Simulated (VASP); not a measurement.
# LaPb3 (Pm-3m) in VASP: further runs, part 3 of 3

VASP 6.6.1. The steps go on from the part before.

**5. Single point, PBEsol (29.55 Å³/atom)**

This run uses another cell than the first one, of 29.55 Å³/atom.

Input file INCAR:

```
SYSTEM = LaPb3
PREC     = Accurate       ! precision mode
ENCUT    = 520            ! plane-wave cutoff, eV
EDIFF    = 1E-6           ! SCF threshold, eV
ISMEAR   = 0              ! smearing method
SIGMA    = 0.05           ! smearing width, eV
LREAL    = .False.        ! projectors in reciprocal space
LASPH    = .True.         ! aspherical terms in the spheres
NELM     = 100            ! most SCF steps
ALGO     = Normal         ! electronic algorithm
ISIF     = 2              ! what is computed and relaxed
LWAVE    = .False.        ! write WAVECAR
LCHARG   = .False.        ! write CHGCAR
GGA      = PS             ! functional
NBANDS   = 34             ! bands
```

Input file KPOINTS:

```
Automatic mesh
0
Gamma
  6 6 6
  0 0 0
```

Input file POSCAR:

```
LaPb3
1.0
    4.9074595446      0.0000000000      0.0000000000
    0.0000000000      4.9074595446      0.0000000000
    0.0000000000      0.0000000000      4.9074595446
La Pb
1 3
Direct
    0.0000000000      0.0000000000      0.0000000000
    0.0000000000      0.5000000000      0.5000000000
    0.5000000000      0.5000000000      0.0000000000
    0.5000000000      0.0000000000      0.5000000000
```

Potentials or basis: VASP PAW PBE potentials, release 64 (La, Pb_d).

The run is started by

```bash
cat potpaw_PBE.64/La/POTCAR potpaw_PBE.64/Pb_d/POTCAR > POTCAR
mpirun -np 1 vasp_std > vasp.out
```

OUTCAR:

```text
SYSTEM = LaPb3
   PREC = Accurate
   ENCUT = 520
   EDIFF = 1E-6
   ISMEAR = 0
   LREAL = .False.
   LASPH = .True.
   NELM = 100
   ISIF = 2
   GGA = PS

 ion  position               nearest neighbor table
   1  0.000  0.000  0.000-   2 3.47   3 3.47   4 3.47   2 3.47   4 3.47   2 3.47   3 3.47   2 3.47
                             3 3.47   4 3.47   4 3.47   3 3.47
   2  0.000  0.500  0.500-   1 3.47   3 3.47   4 3.47   1 3.47   3 3.47   1 3.47   4 3.47   1 3.47
                             3 3.47   4 3.47   3 3.47   4 3.47
   3  0.500  0.500  0.000-   1 3.47   2 3.47   4 3.47   2 3.47   4 3.47   1 3.47   4 3.47   4 3.47
                             1 3.47   2 3.47   2 3.47   1 3.47
   4  0.500  0.000  0.500-   1 3.47   2 3.47   3 3.47   1 3.47   3 3.47   2 3.47   3 3.47   3 3.47
                             1 3.47   2 3.47   1 3.47   2 3.47

  LATTYP: Found a simple cubic cell.
 ALAT       =     4.9074595446

  Lattice vectors:

 A1 = (   4.9074595446,   0.0000000000,   0.0000000000)
 A2 = (   0.0000000000,   4.9074595446,   0.0000000000)
 A3 = (   0.0000000000,   0.0000000000,   4.9074595446)

Analysis of symmetry for initial positions (statically):
=====================================================================
 Subroutine PRICEL returns:
 Original cell was already a primitive cell.

 Routine SETGRP: Setting up the symmetry group for a
 simple cubic supercell.

 Subroutine GETGRP returns: Found 48 space group operations
 (whereof 48 operations were pure point group operations)
 out of a pool of 48 trial point group operations.

The static configuration has the point symmetry O_h .

Analysis of symmetry for dynamics (positions and initial velocities):
=====================================================================
 Subroutine PRICEL returns:
 Original cell was already a primitive cell.

 Routine SETGRP: Setting up the symmetry group for a
 simple cubic supercell.

 Subroutine GETGRP returns: Found 48 space group operations
 (whereof 48 operations were pure point group operations)
 out of a pool of 48 trial point group operations.

The dynamic configuration has the point symmetry O_h .

 Subroutine INISYM returns: Found 48 space group operations
 (whereof 48 operations are pure point group operations),
 and found     1 'primitive' translations

----------------------------------------------------------------------------------------

                                     Primitive cell

  volume of cell :     118.1871

  direct lattice vectors                    reciprocal lattice vectors
     4.907459545  0.000000000  0.000000000     0.203771420  0.000000000  0.000000000
     0.000000000  4.907459545  0.000000000     0.000000000  0.203771420  0.000000000
     0.000000000  0.000000000  4.907459545     0.000000000  0.000000000  0.203771420

  length of vectors
     4.907459545  4.907459545  4.907459545     0.203771420  0.203771420  0.203771420

  position of ions in fractional coordinates (direct lattice)
     0.000000000  0.000000000  0.000000000
     0.000000000  0.500000000  0.500000000
     0.500000000  0.500000000  0.000000000
     0.500000000  0.000000000  0.500000000

  ion indices of the primitive-cell ions
   primitive index   ion index
                 1           1
                 2           2
                 3           3
                 4           4

[... 28 lines left out ...]
  0.000000  0.000000  0.000000      1.000000
  0.166667  0.000000  0.000000      6.000000
  0.333333  0.000000  0.000000      6.000000
  0.500000  0.000000  0.000000      3.000000
  0.166667  0.166667  0.000000     12.000000
  0.333333  0.166667  0.000000     24.000000
[... 12 lines left out ...]
  0.500000  0.500000  0.333333      6.000000
  0.500000  0.500000  0.500000      1.000000
   k-points           NKPTS =     20   k-points in BZ     NKDIM =     20   number of bands    NBANDS=     34
   number of dos      NEDOS =    301   number of ions     NIONS =      4
   total plane-waves  NPLWV =  46656
   dimension x,y,z NGX =    36 NGY =   36 NGZ =   36
   dimension x,y,z NGXF=    72 NGYF=   72 NGZF=   72
   ions per type =               1   3
   NGX,Y,Z   is equivalent  to a cutoff of  12.20, 12.20, 12.20 a.u.
   NGXF,Y,Z  is equivalent  to a cutoff of  24.39, 24.39, 24.39 a.u.
 SYSTEM =  LaPb3
   PREC   = accura    normal or accurate (medium, high low for compatibility)
   ISTART =      0    job   : 0-new  1-cont  2-samecut
   ICHARG =      2    charge: 1-file 2-atom 10-const
   ISPIN  =      1    spin polarized calculation?
   LNONCOLLINEAR =      F non collinear calculations
   LSORBIT =      F    spin-orbit coupling
   LASPH  =      T    aspherical Exc in radial PAW
   ENCUT  =  520.0 eV  38.22 Ry    6.18 a.u.   9.12  9.12  9.12*2*pi/ulx,y,z
   NELM   =    100;   NELMIN=  2; NELMDL= -5     # of ELM steps
   EDIFF  = 0.1E-05   stopping-criterion for ELM
   LREAL  =      F    real-space projection
   EDIFFG = 0.1E-04   stopping-criterion for IOM
   NSW    =      0    number of steps for IOM
   IBRION =     -1    ionic relax: 0-MD 1-quasi-New 2-CG
   NFREE  =      0    steps in history (QN), initial steepest desc. (CG)
   ISIF   =      2    stress and relaxation
   ISYM   =      2    0-nonsym 1-usesym 2-fastsym
   POTIM  = 0.5000    time-step for ionic-motion
   TEBEG  =    0.0;   TEEND  =   0.0 temperature during run
   PSTRESS=    0.0 pullay stress
   NELECT =      53.0000    total number of electrons
   NUPDOWN=      -1.0000    fix difference up-down
   EMIN   =  10.00;   EMAX   =-10.00  energy-range for DOS
   EFERMI =   0.00;   METHOD = LEGACY
   ISMEAR =     0;   SIGMA  =   0.05  broadening in eV -4-tet -1-fermi 0-gaus
   EFERMI_NEDOS =   21; number of points for ismear=-14 and -15
   IALGO  =     38    algorithm
   IMIX   =      4    mixing-type and parameters
     AMIX     =   0.40;   BMIX     =  1.00
     AMIX_MAG =   1.60;   BMIX_MAG =  1.00
  volume/ion in A,a.u.               =      29.55       199.39
  Fermi-wavevector in a.u.,A,eV,Ry     =   1.253074  2.367967 21.363793  1.570195
  Thomas-Fermi vector in A             =   2.386944
   LORBIT       =      0    0 simple, 1 ext, 2 COOP (PROOUT), +10 PAW based schemes
   GGA     = PS    functional components
   LHFCALC =     F    Hartree Fock is set to
   AEXX    =    0.0000 exact exchange contribution
   IVDW    =     0    specifies the selected vdW correction
   LEPSILON=     F    determine dielectric tensor
   LRPA    =     F    only Hartree local field effects (RPA)
 non-spin polarized calculation
 Gauss-broadening in eV      SIGMA  =   0.05
  energy-cutoff  :      520.00
  volume of cell :      118.19
 maximum number of plane-waves:      3218
   NGX = 19   NGY = 19   NGZ = 19

 number of electron      52.9999988 magnetization

 Free energy of the ion-electron system (eV)
  ---------------------------------------------------
  ext. energy  EPLUGINS =         0.00000000
  ---------------------------------------------------
  free energy    TOTEN  =       -19.27447060 eV

  energy without entropy =      -19.27198927  energy(sigma->0) =      -19.27322993

 E-fermi :   8.2393     XC(G=0): -10.5203

 val. band max:        8.1233464148   @ k =   0.1667   0.1667   0.0000
 cond. band min:       8.2661710463   @ k =   0.5000   0.0000   0.0000
 fundamental gap:      0.1428246315
 Fermi energy:         8.2393256033

 k-point     1 :       0.0000    0.0000    0.0000
  band No.  band energies     occupation
      1     -24.8145      2.00000
      2      -8.8306      2.00000
      3      -8.8306      2.00000
      4      -8.8306      2.00000
      5      -8.8184      2.00000
      6      -8.6631      2.00000
[... 729 lines left out ...]
     33      10.0806      0.00000
     34      10.8804      0.00000

------------------------ aborting loop because EDIFF is reached ----------------------------------------

  FORCE on cell =-STRESS in cart. coord.  units (eV):
  Direction    XX          YY          ZZ          XY          YZ          ZX
  --------------------------------------------------------------------------------------
  -------------------------------------------------------------------------------------
  Total       -0.7044428     -0.7044428     -0.7044428      0.0000000      0.0000000     -0.0000000
  in kB       -9.5496203     -9.5496203     -9.5496203      0.0000000      0.0000000     -0.0000000
  external PRESSURE =      -9.5496203 kB  Pullay stress =       0.0000000 kB

 VOLUME and BASIS-vectors are now :
 -----------------------------------------------------------------------------
  energy-cutoff  :      520.00
  volume of cell :      118.19
      direct lattice vectors                 reciprocal lattice vectors
     4.907459545  0.000000000  0.000000000     0.203771420  0.000000000  0.000000000
     0.000000000  4.907459545  0.000000000     0.000000000  0.203771420  0.000000000
     0.000000000  0.000000000  4.907459545     0.000000000  0.000000000  0.203771420

 POSITION                                       TOTAL-FORCE (eV/Angst)
 -----------------------------------------------------------------------------------
      0.00000      0.00000      0.00000         0.000000      0.000000      0.000000
      0.00000      2.45373      2.45373         0.000000      0.000000      0.000000
      2.45373      2.45373      0.00000         0.000000      0.000000      0.000000
      2.45373      0.00000      2.45373         0.000000      0.000000      0.000000
 -----------------------------------------------------------------------------------
    total drift:                                0.000000      0.000000      0.000000

  FREE ENERGIE OF THE ION-ELECTRON SYSTEM (eV)
  ---------------------------------------------------
  free  energy   TOTEN  =       -19.2744705954 eV

  energy  without entropy=      -19.2719892715  energy(sigma->0) =      -19.27322993
```

It took 61 s on 1 thread of Oxide Virtual Turin-like, shared host; peak memory 0.22 GiB.

Results:

```yaml
Free_energy: -19.2745 eV
Pressure: -1.0 GPa
Band_gap_on_the_k_mesh: zero (an odd number of electrons rules out a gap without spin polarisation)
```

Levels at points of the mesh, in eV from the Fermi level:
```
           k point  band 24  band 25  band 26  band 27  band 28  band 29
(0.00, 0.00, 0.00)    -2.46    -2.46     0.75     0.75     0.75     1.45
(0.50, 0.00, 0.00)    -2.48    -1.82    -0.32     0.03     0.03     0.75
(0.50, 0.50, 0.00)    -1.40    -1.40    -1.16     0.13     0.27     0.27
(0.50, 0.50, 0.50)    -2.67    -2.67    -2.67     1.60     1.60     1.60
```

Caveat: the PAW data sets were made with another functional, which shifts forces and pressure a little; spin-orbit coupling is left out, which moves the levels of the heavy elements.

**6. Overview**

| cell | gap on the mesh (eV) | pressure (GPa) |
| --- | --- | --- |
| a = 4.814 Å, 4 atoms | none | 2.5 |
| a = 4.848 Å, 4 atoms | none | 1.1 |
| a = 4.880 Å, 4 atoms | none | -0.3 |
| a = 4.907 Å, 4 atoms | none | -1.0 |

Alike in all rows: task single point; level PBEsol; potentials or basis VASP PAW PBE potentials, release 64 (La, Pb_d); no spin polarisation; k mesh 6 × 6 × 6; cutoff (eV) 520; smearing gaussian 0.05 eV.

Caveats: the PAW data sets were made with another functional, which shifts forces and pressure a little; spin-orbit coupling is left out, which moves the levels of the heavy elements.

Total energies depend on the potentials used, so only differences within one code and one set of settings carry meaning.

The gap in the log of VASP goes by the Fermi energy; the results here count the filled bands.